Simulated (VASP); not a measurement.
Computed with PBE GGA, VASP's PBE PAW potentials (set 64) (plane waves; VASP 6.6.1).

The input files of a VASP run:

KPOINTS:
```
K-points
0
G
18 18 10
```

### POSCAR
```
Be
1
    1.1163525415    -1.9630245221     0.0000000000
    1.1163525415     1.9630245221     0.0000000000
    0.0000000000     0.0000000000     3.5574884883
Be
2
Direct
  0.3333330000   0.6666670000   0.2500000000
  0.6666670000   0.3333330000   0.7500000000
```

INCAR:
```
ALGO  =  Normal
EDIFF  =  1E-7
ENCUT  =  480
GGA  =  PE
ISIF  =  2
ISMEAR  =  1
LASPH  =  .TRUE.
LCHARG  =  .FALSE.
LREAL  =  .FALSE.
LWAVE  =  .FALSE.
NELM  =  100
PREC  =  Accurate
SIGMA  =  0.1
SYSTEM  =  Be
```

POTCAR, in this order: Be (PBE.64 set). Program: vasp_std.

Output

**OUTCAR**
```
 ion  position               nearest neighbor table
   1  0.333  0.667  0.250-   2 2.20   2 2.20   2 2.20   2 2.20   2 2.21   2 2.21
   2  0.667  0.333  0.750-   1 2.20   1 2.20   1 2.20   1 2.20   1 2.21   1 2.21
  LATTYP: Found a base centered orthorhombic cell.
 ALAT       =     2.2327050830
 B/A-ratio  =     1.7584270641
 C/A-ratio  =     1.5933535134
 Subroutine PRICEL returns:
 Original cell was already a primitive cell.
 Subroutine GETGRP returns: Found  8 space group operations
The static configuration has the point symmetry C_2h.
 The point group associated with its full space group is D_2h.
The dynamic configuration has the point symmetry C_2h.
 Subroutine INISYM returns: Found  8 space group operations
 Subroutine IBZKPT returns following result:
 Found    546 irreducible k-points:

 Following reciprocal coordinates:
            Coordinates               Weight
  0.000000  0.000000  0.000000      1.000000
  0.055556 -0.000000  0.000000      4.000000
  0.111111 -0.000000  0.000000      4.000000
  0.166667  0.000000  0.000000      4.000000
  0.222222 -0.000000  0.000000      4.000000
  0.277778 -0.000000  0.000000      4.000000
  0.333333  0.000000  0.000000      4.000000
  0.388889  0.000000  0.000000      4.000000
  0.444444 -0.000000  0.000000      4.000000
  0.500000 -0.000000  0.000000      2.000000
  0.055556  0.055556  0.000000      2.000000
  0.111111  0.055556  0.000000      4.000000
  0.166667  0.055556  0.000000      4.000000
  0.222222  0.055556  0.000000      4.000000
  0.277778  0.055556  0.000000      4.000000
  0.333333  0.055556  0.000000      4.000000
  0.388889  0.055556  0.000000      4.000000
  0.444444  0.055556  0.000000      4.000000
  0.500000  0.055556  0.000000      4.000000
 -0.444444  0.055556  0.000000      4.000000
 -0.388889  0.055556  0.000000      4.000000
...
```

OSZICAR:
```
       N       E                     dE             d eps       ncg     rms          rms(c)
DAV:   1    -0.297513772591E+01   -0.29751E+01   -0.17194E+03  6624   0.513E+02
DAV:   2    -0.756857445634E+01   -0.45934E+01   -0.44319E+01  9984   0.598E+01
DAV:   3    -0.759407221409E+01   -0.25498E-01   -0.25484E-01  8508   0.422E+00
DAV:   4    -0.759409732515E+01   -0.25111E-04   -0.25111E-04  9714   0.125E-01
DAV:   5    -0.759409734679E+01   -0.21641E-07   -0.21471E-07  8352   0.160E-03    0.123E+00
DAV:   6    -0.754604515443E+01    0.48052E-01   -0.65560E-03  7518   0.121E+00    0.755E-01
DAV:   7    -0.752711127321E+01    0.18934E-01   -0.71117E-03  7380   0.125E+00    0.287E-02
DAV:   8    -0.752708889290E+01    0.22380E-04   -0.13885E-05  9624   0.448E-02    0.981E-03
DAV:   9    -0.752708776662E+01    0.11263E-05   -0.27953E-06  8148   0.207E-02    0.929E-04
DAV:  10    -0.752708766719E+01    0.99435E-07   -0.38704E-09  7824   0.640E-04
   1 F= -.75270877E+01 E0= -.75270725E+01  d E =-.455708E-04
```

### OUTCAR
```
------------------------ aborting loop because EDIFF is reached ----------------------------------------
  FORCE on cell =-STRESS in cart. coord.  units (eV):
  Direction    XX          YY          ZZ          XY          YZ          ZX
  --------------------------------------------------------------------------------------
  Total        0.4091981     -0.0471969      0.1887479      0.0000000     -0.0000000      0.0000000
  in kB       42.0478325     -4.8497940     19.3951020      0.0000000     -0.0000000      0.0000000
  external PRESSURE =      18.8643802 kB  Pullay stress =       0.0000000 kB
  volume of cell :       15.59
      direct lattice vectors                 reciprocal lattice vectors
     1.116352541 -1.963024522  0.000000000     0.447887187 -0.254708993  0.000000000
     1.116352541  1.963024522  0.000000000     0.447887187  0.254708993  0.000000000
     0.000000000  0.000000000  3.557488488     0.000000000  0.000000000  0.281097185
 POSITION                                       TOTAL-FORCE (eV/Angst)
 -----------------------------------------------------------------------------------
      1.11635      0.65434      0.88937         0.000000     -0.037011     -0.000000
      1.11635     -0.65434      2.66812         0.000000      0.037011      0.000000
 -----------------------------------------------------------------------------------
    total drift:                                0.000000      0.000000     -0.000000
  FREE ENERGIE OF THE ION-ELECTRON SYSTEM (eV)
  ---------------------------------------------------
  free  energy   TOTEN  =        -7.5270876672 eV

  energy  without entropy=       -7.5270420964  energy(sigma->0) =       -7.52707248
```
(Selected blocks of OUTCAR.)

The compound is Be in the hcp structure. This cell was strained or had an atom moved on purpose.
